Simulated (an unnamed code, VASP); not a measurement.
# Cross-check of GaSb between VASP and the unnamed code

One calculation is typed for both programs; each brings its own data sets. How far apart do they land? The cell is taken from a series of runs on this material, whose earlier steps may have relaxed, scaled, displaced or heated it; both programs get it as it stands.

Calculated with the unnamed code; plane waves, with VASP 6.6.1 beside it; LDA.

### Step 1. Starting point

The cell holds 2 atoms: 1 Ga and 1 Sb. Its edges and angles: a = 4.183 Å, b = 4.247 Å, c = 25.200 Å, α = 90.0°, β = 90.0°, γ = 119.5°. Vacuum lies along c.

### Step 2. VASP: zone-centre phonons, LDA, pair 1

Second derivatives magnify differences that forces hide, and they need a tight electronic threshold.

Lines of VASP's logs that name or quote its potential files are left out.

The input, INCAR:

```
SYSTEM = GaSb
PREC = Accurate
ENCUT = 500
EDIFF = 1E-08
NELM = 120
ISMEAR = 0
SIGMA = 0.01
LREAL = .FALSE.
ALGO = Normal
GGA = PW92
NBANDS = 15
LORBIT = 11
LWAVE = .FALSE.
LCHARG = .FALSE.
ISIF = 2
IBRION = 8
LASPH = .TRUE.
GGA_COMPAT = .FALSE.
EFERMI = MIDGAP
NELMDL = -8
KPAR = 2
```

The input, POSCAR:

```
GaSb
1.0
    4.1832327007      0.0000000000      0.0000000000
   -2.0916163503      3.6967201926      0.0000000000
    0.0000000000      0.0000000000     25.2000000000
Ga Sb
1 1
Direct
    0.3345253275      0.6690506549      0.4102856969
    0.6654746726      0.3309493451      0.3833650968
```

The input, KPOINTS:

```
Automatic mesh
0
Gamma
9 9 1
0 0 0
```

PAW data sets: Ga_d and Sb (LDA family, release 64).

Started as:

```bash
$ mpirun -np 2 vasp_std
```

Numbers of over 12 decimals in the logs are rounded to 6 here.

The program printed:

```text
[banner, memory and clock lines left out]
running    2 mpi-ranks, on    1 nodes
 distrk:  each k-point on    1 cores,    2 groups
 distr:  one band on    1 cores,    1 groups

 POSCAR found type information on POSCAR GaSb
 POSCAR found :  2 types and       2 ions
|                                                                             |
|               ----> ADVICE to this user running VASP <----                  |
|                                                                             |
|     You enforced a specific xc type in the INCAR file but a different       |
|     [... a line on the potential file left out ...]
|     I HOPE YOU KNOW WHAT YOU ARE DOING!                                     |
|                                                                             |

 LDA part: xc-table for (Slater(with rela. corr.)+PW92), standard interpolation
 POSCAR, INCAR and KPOINTS ok, starting setup
 FFT: planning ... GRIDC
 FFT: planning ... GRID_SOFT
 FFT: planning ... GRID
 WAVECAR not read
 entering main loop
       N       E                     dE             d eps       ncg     rms          rms(c)
DAV:   1     0.705608952053E+02    0.70561E+02   -0.67439E+03   942   0.808E+02
DAV:   2    -0.203470111767E+01   -0.72596E+02   -0.70278E+02   940   0.164E+02
DAV:   3    -0.763453612694E+01   -0.55998E+01   -0.55793E+01   939   0.492E+01
DAV:   4    -0.782994070632E+01   -0.19540E+00   -0.19532E+00  1103   0.107E+01
DAV:   5    -0.783579364408E+01   -0.58529E-02   -0.58526E-02  1137   0.155E+00
DAV:   6    -0.783587124933E+01   -0.77605E-04   -0.77604E-04  1110   0.190E-01
DAV:   7    -0.783587472483E+01   -0.34755E-05   -0.34755E-05  1149   0.376E-02
DAV:   8    -0.783587478960E+01   -0.64771E-07   -0.64714E-07  1152   0.501E-03    0.329E+00
DAV:   9    -0.767073798277E+01    0.16514E+00   -0.20722E-01   988   0.530E+00    0.186E+00
DAV:  10    -0.761170297032E+01    0.59035E-01   -0.14694E-01  1016   0.262E+00    0.433E-01
DAV:  11    -0.760876831022E+01    0.29347E-02   -0.18433E-02  1037   0.138E+00    0.179E-01
DAV:  12    -0.760836114288E+01    0.40717E-03   -0.19675E-03  1023   0.333E-01    0.643E-02
DAV:  13    -0.760854939499E+01   -0.18825E-03   -0.17236E-04  1141   0.128E-01    0.320E-02
DAV:  14    -0.760873944854E+01   -0.19005E-03   -0.63637E-04  1030   0.101E-01    0.451E-02
[...]
DAV:  21    -0.761003646108E+01   -0.17526E-04   -0.65418E-07   946   0.222E-03    0.380E-04
DAV:  22    -0.761004552368E+01   -0.90626E-05   -0.39894E-07   917   0.161E-03    0.309E-04
DAV:  23    -0.761004702142E+01   -0.14977E-05   -0.27203E-08   863   0.605E-04    0.126E-04
DAV:  24    -0.761004752534E+01   -0.50392E-06   -0.98778E-09   749   0.298E-04    0.517E-05
DAV:  25    -0.761004762630E+01   -0.10096E-06   -0.36497E-10   781   0.119E-04    0.993E-06
DAV:  26    -0.761004766723E+01   -0.40933E-07    0.81589E-11   683   0.658E-05    0.860E-06
DAV:  27    -0.761004769093E+01   -0.23698E-07    0.16691E-10   655   0.488E-05    0.351E-06
DAV:  28    -0.761004769267E+01   -0.17390E-08    0.48254E-10   851   0.223E-05
   1 F= -.76100477E+01 E0= -.76100477E+01  d E =0.000000E+00
 Linear response reoptimize wavefunctions to high precision
DAV:   1    -0.761004769608E+01   -0.34051E-08    0.46644E-10   725   0.185E-05
DAV:   2    -0.761004769600E+01    0.75488E-10    0.50031E-10   795   0.951E-06
 Linear response DOF=           6
 Linear response progress:
  Degree of freedom:   1/  6
       N       E                     dE             d eps       ncg     rms          rms(c)
RMM:   1    -0.169279328203E+00   -0.16928E+00    0.15541E-02  1491   0.845E+00
RMM:   2    -0.167522254837E+00    0.17571E-02   -0.39297E-02  2286   0.143E+00    0.466E-02
RMM:   3    -0.167234316700E+00    0.28794E-03   -0.27566E-03  2383   0.374E-01    0.314E-02
RMM:   4    -0.167149754020E+00    0.84563E-04   -0.61301E-04  2452   0.146E-01    0.139E-02
RMM:   5    -0.167127773468E+00    0.21981E-04   -0.85064E-05  2554   0.549E-02    0.555E-03
RMM:   6    -0.167133438253E+00   -0.56648E-05   -0.10549E-05  2568   0.216E-02    0.291E-03
RMM:   7    -0.167139248927E+00   -0.58107E-05   -0.41333E-06  2614   0.103E-02    0.381E-04
RMM:   8    -0.167136787201E+00    0.24617E-05   -0.10786E-06  2588   0.521E-03    0.389E-04
RMM:   9    -0.167136855914E+00   -0.68713E-07   -0.43297E-07  2600   0.267E-03    0.663E-05
RMM:  10    -0.167137154882E+00   -0.29897E-06   -0.23021E-07  2598   0.139E-03    0.716E-05
RMM:  11    -0.167137586437E+00   -0.43155E-06   -0.40061E-08  2646   0.761E-04    0.994E-06
RMM:  12    -0.167137491226E+00    0.95211E-07   -0.33459E-09  2479   0.410E-04    0.325E-05
RMM:  13    -0.167137584147E+00   -0.92921E-07   -0.25676E-08  2567   0.231E-04    0.167E-05
RMM:  14    -0.167137659895E+00   -0.75748E-07    0.95754E-10  2506   0.133E-04    0.856E-06
RMM:  15    -0.167137700278E+00   -0.40383E-07   -0.44728E-09  2482   0.798E-05    0.665E-06
RMM:  16    -0.167137722794E+00   -0.22516E-07   -0.80478E-09  2415   0.515E-05    0.203E-06
RMM:  17    -0.167137727058E+00   -0.42635E-08   -0.25847E-10  2346   0.357E-05    0.168E-06
 first order change of Fermi-energy   0.40853E-04
 force on displaced ion       1 direction 1 : -10.459   0.005  -0.000
 Linear response progress:
  Degree of freedom:   2/  6
[...]
RMM:  13    -0.167314585016E+00   -0.83218E-08   -0.38500E-08  1494   0.218E-04    0.124E-05
 first order change of Fermi-energy   0.14365E+01
 force on displaced ion       1 direction 2 :  -0.000 -10.431  -0.069
 Linear response progress:
  Degree of freedom:   3/  6
       N       E                     dE             d eps       ncg     rms          rms(c)
RMM:   1    -0.173808862541E+00   -0.17381E+00    0.26856E-01   913   0.910E+00
RMM:   2    -0.175578621511E+00   -0.17698E-02   -0.21940E-02  1298   0.129E+00    0.412E-02
RMM:   3    -0.176240247005E+00   -0.66163E-03   -0.62649E-03  1357   0.562E-01    0.272E-02
RMM:   4    -0.176335058005E+00   -0.94811E-04   -0.19014E-03  1521   0.235E-01    0.180E-02
RMM:   5    -0.176330558438E+00    0.44996E-05   -0.80433E-05  1515   0.619E-02    0.675E-03
RMM:   6    -0.176338346545E+00   -0.77881E-05   -0.12427E-05  1497   0.276E-02    0.162E-03
RMM:   7    -0.176329674201E+00    0.86723E-05   -0.19660E-06  1571   0.120E-02    0.909E-04
RMM:   8    -0.176329926251E+00   -0.25205E-06   -0.10220E-06  1385   0.496E-03    0.499E-04
RMM:   9    -0.176334505195E+00   -0.45789E-05   -0.47263E-07  1517   0.281E-03    0.329E-04
RMM:  10    -0.176337742940E+00   -0.32377E-05   -0.19160E-07  1546   0.151E-03    0.168E-04
RMM:  11    -0.176338387190E+00   -0.64425E-06    0.20599E-07  1460   0.859E-04    0.959E-05
RMM:  12    -0.176338522702E+00   -0.13551E-06    0.33787E-07  1500   0.585E-04    0.674E-05
RMM:  13    -0.176338750906E+00   -0.22820E-06    0.27531E-07  1435   0.361E-04    0.468E-05
RMM:  14    -0.176338763776E+00   -0.12870E-07    0.17535E-08  1421   0.216E-04    0.178E-05
RMM:  15    -0.176338761511E+00    0.22651E-08   -0.13905E-07  1476   0.128E-04    0.122E-05
RMM:  16    -0.176338752417E+00    0.90940E-08    0.89637E-08  1477   0.773E-05    0.925E-06
 first order change of Fermi-energy   0.14789E+01
 force on displaced ion       1 direction 3 :  -0.000  -0.070  -2.785
 Linear response progress:
  Degree of freedom:   4/  6
       N       E                     dE             d eps       ncg     rms          rms(c)
RMM:   1    -0.296714633926E-01   -0.29671E-01   -0.31865E-04  2448   0.149E+00
RMM:   2    -0.261299511813E-01    0.35415E-02   -0.48864E-03  2212   0.452E-01    0.752E-02
RMM:   3    -0.262015452989E-01   -0.71594E-04   -0.36911E-04  2426   0.139E-01    0.371E-02
RMM:   4    -0.262409647832E-01   -0.39419E-04   -0.48879E-05  2466   0.499E-02    0.956E-03
RMM:   5    -0.262657254610E-01   -0.24761E-04   -0.82186E-06  2646   0.203E-02    0.313E-03
RMM:   6    -0.262596838479E-01    0.60416E-05   -0.13402E-06  2529   0.700E-03    0.113E-03
RMM:   7    -0.262594980081E-01    0.18584E-06   -0.31091E-07  2665   0.274E-03    0.339E-04
RMM:   8    -0.262597249126E-01   -0.22690E-06   -0.64460E-08  2541   0.117E-03    0.880E-05
RMM:   9    -0.262597718258E-01   -0.46913E-07   -0.12524E-08  2678   0.445E-04    0.370E-05
RMM:  10    -0.262597240460E-01    0.47780E-07    0.32904E-09  2555   0.197E-04    0.126E-05
RMM:  11    -0.262597368239E-01   -0.12778E-07   -0.37765E-10  2732   0.818E-05    0.819E-06
RMM:  12    -0.262597274397E-01    0.93842E-08   -0.13663E-12  2547   0.392E-05    0.499E-06
 first order change of Fermi-energy   0.25716E-04
 force on displaced ion       2 direction 1 : -10.504   0.007  -0.001
 Linear response progress:
  Degree of freedom:   5/  6
       N       E                     dE             d eps       ncg     rms          rms(c)
RMM:   1    -0.301186279666E-01   -0.30119E-01   -0.16463E-03  1468   0.150E+00
RMM:   2    -0.262952045676E-01    0.38234E-02   -0.52930E-03  1359   0.460E-01    0.765E-02
RMM:   3    -0.263571557641E-01   -0.61951E-04   -0.41148E-04  1493   0.142E-01    0.374E-02
RMM:   4    -0.263996487455E-01   -0.42493E-04   -0.72765E-05  1488   0.520E-02    0.987E-03
RMM:   5    -0.264242995741E-01   -0.24651E-04   -0.13924E-05  1611   0.214E-02    0.326E-03
RMM:   6    -0.264169543030E-01    0.73453E-05   -0.19323E-06  1545   0.732E-03    0.123E-03
RMM:   7    -0.264167063322E-01    0.24797E-06   -0.27706E-07  1623   0.278E-03    0.366E-04
RMM:   8    -0.264169121701E-01   -0.20584E-06   -0.44347E-08  1554   0.116E-03    0.118E-04
RMM:   9    -0.264170120702E-01   -0.99900E-07   -0.17821E-08  1634   0.455E-04    0.450E-05
RMM:  10    -0.264169825873E-01    0.29483E-07   -0.99116E-09  1553   0.202E-04    0.284E-05
RMM:  11    -0.264169982944E-01   -0.15707E-07   -0.80190E-10  1562   0.895E-05    0.299E-06
RMM:  12    -0.264169967795E-01    0.15149E-08    0.12741E-09  1618   0.416E-05    0.729E-06
 first order change of Fermi-energy  -0.14373E+01
 force on displaced ion       2 direction 2 :  -0.000 -10.438  -0.072
 Linear response progress:
  Degree of freedom:   6/  6
       N       E                     dE             d eps       ncg     rms          rms(c)
RMM:   1    -0.445834498599E-01   -0.44583E-01    0.24820E-02  1422   0.127E+00
RMM:   2    -0.444913268252E-01    0.92123E-04   -0.26242E-03  1439   0.302E-01    0.484E-02
RMM:   3    -0.444660173056E-01    0.25310E-04   -0.18433E-04  1577   0.925E-02    0.229E-02
RMM:   4    -0.444289666507E-01    0.37051E-04   -0.26173E-05  1552   0.385E-02    0.840E-03
RMM:   5    -0.444132372999E-01    0.15729E-04   -0.96132E-06  1657   0.163E-02    0.324E-03
RMM:   6    -0.444067974125E-01    0.64399E-05   -0.25308E-06  1534   0.706E-03    0.103E-03
RMM:   7    -0.444060417871E-01    0.75563E-06   -0.65398E-07  1565   0.313E-03    0.653E-04
RMM:   8    -0.444067035170E-01   -0.66173E-06   -0.43089E-07  1469   0.194E-03    0.319E-04
RMM:   9    -0.444070455193E-01   -0.34200E-06   -0.20136E-07  1477   0.127E-03    0.242E-04
RMM:  10    -0.444075787410E-01   -0.53322E-06   -0.35316E-07  1411   0.121E-03    0.137E-04
RMM:  11    -0.444077715381E-01   -0.19280E-06    0.21906E-08  1517   0.625E-04    0.712E-05
RMM:  12    -0.444079868401E-01   -0.21530E-06   -0.48357E-08  1531   0.343E-04    0.556E-05
RMM:  13    -0.444081008643E-01   -0.11402E-06    0.38027E-09  1427   0.321E-04    0.302E-05
RMM:  14    -0.444081360378E-01   -0.35174E-07    0.19514E-08  1526   0.169E-04    0.143E-05
RMM:  15    -0.444081255344E-01    0.10503E-07    0.24486E-09  1451   0.858E-05    0.870E-06
RMM:  16    -0.444081541179E-01   -0.28584E-07   -0.87750E-09  1546   0.608E-05    0.303E-06
RMM:  17    -0.444081534971E-01    0.62080E-09    0.58074E-09  1462   0.219E-05    0.200E-06
 first order change of Fermi-energy  -0.14794E+01
 force on displaced ion       2 direction 3 :  -0.000  -0.071  -2.736
 Linear response finished
```

Hardware: 2 MPI ranks of AMD EPYC 9R45 (Zen 5), shared host.

Parts of OUTCAR (step 2):

```text
ion  position               nearest neighbor table
   1  0.335  0.669  0.410-   2 2.53   2 2.53   2 2.54
   2  0.665  0.331  0.383-   1 2.53   1 2.53   1 2.54

  LATTYP: Found a base centered orthorhombic cell.
 ALAT       =     4.1832327007
 B/A-ratio  =     1.7673987832
 C/A-ratio  =     6.0240492946

 Subroutine GETGRP returns: Found  2 space group operations
 (whereof  2 operations were pure point group operations)

The static configuration has the point symmetry C_1h.

 Found     25 irreducible k-points:

   k-points           NKPTS =     25   k-points in BZ     NKDIM =     25   number of bands    NBANDS=     15

   dimension x,y,z NGX =    32 NGY =   32 NGZ =  192
   dimension x,y,z NGXF=    64 NGYF=   64 NGZF=  384

   ENCUT  =  500.0 eV  36.75 Ry    6.06 a.u.   7.63  7.74 45.95*2*pi/ulx,y,z

   NELECT =      18.0000    total number of electrons

 k-points in reciprocal lattice and weights: Automatic mesh
   0.00000000  0.00000000  0.00000000       0.012
   0.11111111  0.00000000  0.00000000       0.049
   0.22222222  0.00000000  0.00000000       0.049
   0.33333333  0.00000000  0.00000000       0.049
   0.44444444  0.00000000  0.00000000       0.049
   0.00000000  0.11111111  0.00000000       0.025
   0.11111111  0.11111111  0.00000000       0.049
   0.22222222  0.11111111  0.00000000       0.049
   0.33333333  0.11111111  0.00000000       0.049
[...]
0.00000000  0.44444444  0.00000000       0.025
   0.11111111  0.44444444  0.00000000       0.025

 average (electrostatic) potential at core
       1 -74.8905       2 -96.3887

  Total        0.9619480      0.4021052      0.0073617      0.0000000      0.0002572      0.0000000
  in kB        3.9548776      1.6531838      0.0302662      0.0000000      0.0010575      0.0000000
  external PRESSURE =       1.8794426 kB  Pullay stress =       0.0000000 kB

  energy-cutoff  :      500.00
  volume of cell :      389.70
      direct lattice vectors                 reciprocal lattice vectors
     4.183232701  0.000000000  0.000000000     0.239049575  0.135255030  0.000000000
    -2.091616350  3.696720193  0.000000000     0.000000000  0.270510060  0.000000000
     0.000000000  0.000000000 25.200000000     0.000000000  0.000000000  0.039682540

 POSITION                                       TOTAL-FORCE (eV/Angst)
 -----------------------------------------------------------------------------------
      0.00000      2.47329     10.33920        -0.000000     -0.000258      0.016294
      2.09162      1.22343      9.66080         0.000000      0.000258     -0.016294
 -----------------------------------------------------------------------------------
    total drift:                               -0.000000     -0.000428     -0.000542

 Eigenvectors and eigenvalues of the dynamical matrix
 ----------------------------------------------------

   1 f  =    7.599183 THz    47.747077 2PiTHz  253.481470 cm-1    31.427683 meV
             X         Y         Z           dx          dy          dz
      0.000000  2.473293 10.339200     0.796795    0.000000    0.000000
      2.091616  1.223427  9.660800    -0.604250   -0.000000   -0.000000

   2 f  =    7.584183 THz    47.652827 2PiTHz  252.981115 cm-1    31.365647 meV
             X         Y         Z           dx          dy          dz
      0.000000  2.473293 10.339200    -0.000000    0.797276    0.007308
      2.091616  1.223427  9.660800     0.000000   -0.603545   -0.005530

   3 f  =    3.905407 THz    24.538398 2PiTHz  130.270368 cm-1    16.151460 meV
             X         Y         Z           dx          dy          dz
      0.000000  2.473293 10.339200    -0.000000    0.007468   -0.799973
      2.091616  1.223427  9.660800     0.000000   -0.005318    0.599966

   4 f/i=    0.001234 THz     0.007755 2PiTHz    0.041168 cm-1     0.005104 meV
             X         Y         Z           dx          dy          dz
      0.000000  2.473293 10.339200    -0.000000   -0.602419   -0.037255
      2.091616  1.223427  9.660800    -0.000000   -0.795789   -0.049230

   5 f/i=    0.007722 THz     0.048519 2PiTHz    0.257581 cm-1     0.031936 meV
             X         Y         Z           dx          dy          dz
      0.000000  2.473293 10.339200     0.604250   -0.000000   -0.000000
      2.091616  1.223427  9.660800     0.796795   -0.000000   -0.000000

   6 f/i=    0.016895 THz     0.106152 2PiTHz    0.563546 cm-1     0.069871 meV
             X         Y         Z           dx          dy          dz
      0.000000  2.473293 10.339200     0.000000    0.037231   -0.598834
      2.091616  1.223427  9.660800     0.000000    0.049247   -0.798490

 ELASTIC MODULI CONTR FROM IONIC RELAXATION (kBar)
 Direction    XX          YY          ZZ          XY          YZ          ZX
 --------------------------------------------------------------------------------
 XX         -53.5533      7.4005    -11.0484     -0.0000    -20.3644     -0.0000
 YY           7.4005    -47.4362    -10.1727     -0.0000     18.4989      0.0000
 ZZ         -11.0484    -10.1727     -5.2284     -0.0000     -0.2476     -0.0000
 XY          -0.0000     -0.0000     -0.0000    -29.6274      0.0000    -25.1412
 YZ         -20.3644     18.4989     -0.2476      0.0000    -13.0443     -0.0000
 ZX          -0.0000      0.0000     -0.0000    -25.1412     -0.0000    -21.3342
 --------------------------------------------------------------------------------
```

[end of part 1 of 3]

[Lines on the potential files, build, host, timing and source positions are cut from VASP's logs without a mark.]

[Logs are printed without paths, hosts, clocks, repeated set-up lines and the standing remarks that a program may print on its own settings, such as how far it seeks lower states.]

[Hosts, paths, dates, database ids (printed as entryN), source tags and the programs' standing remarks are cut or masked in the printed files.]

[VASP runs that did not converge can be left out without a line of their own.]
